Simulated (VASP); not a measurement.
Calculation: PBEsol GGA, VASP's PBE PAW potentials (set 64) (plane waves; VASP 6.6.1).

The input files of a VASP run:

**POSCAR**
```
CeAs
1
    0.0000000000     3.0300000000     3.0300000000
    3.0300000000     0.0000000000     3.0300000000
    3.0300000000     3.0300000000     0.0000000000
Ce As
1 1
Direct
  0.0000000000   0.0000000000   0.0000000000
  0.5000000000   0.5000000000   0.5000000000
```

**KPOINTS**
```
Regular mesh
0
Gamma
  6 6 6
0 0 0
```

**INCAR**
```
SYSTEM=CeAs
PREC=Accurate; ENCUT=300; LREAL=.FALSE.
LASPH=.TRUE.
EDIFF=1E-6; NELM=100; ALGO=Normal
LMAXMIX=6
ISMEAR=-1; SIGMA=0.136
GGA=PS
MAGMOM=1.0 0.0
ISPIN=2
ISIF=2
LWAVE=.FALSE.; LCHARG=.FALSE.; LORBIT=11
```

POTCAR, in this order: Ce As (PBE.64 set). Program: vasp_std.

What will the output report for the number of irreducible k-points (NKPTS), largest plane-wave count, number of space-group operations, FFT grid (NGX, NGY, NGZ)?

The number of irreducible k-points (NKPTS) comes out as 16 and the largest plane-wave count is 680. The number of space-group operations is 48 and the FFT grid (NGX, NGY, NGZ) is 24 × 24 × 24.

The structure comes from a measured CeAs entry of the Crystallography Open Database, whose conditions weren't checked. The cell was not relaxed at this level. VASP warned that the highest band is occupied, so more bands are needed.
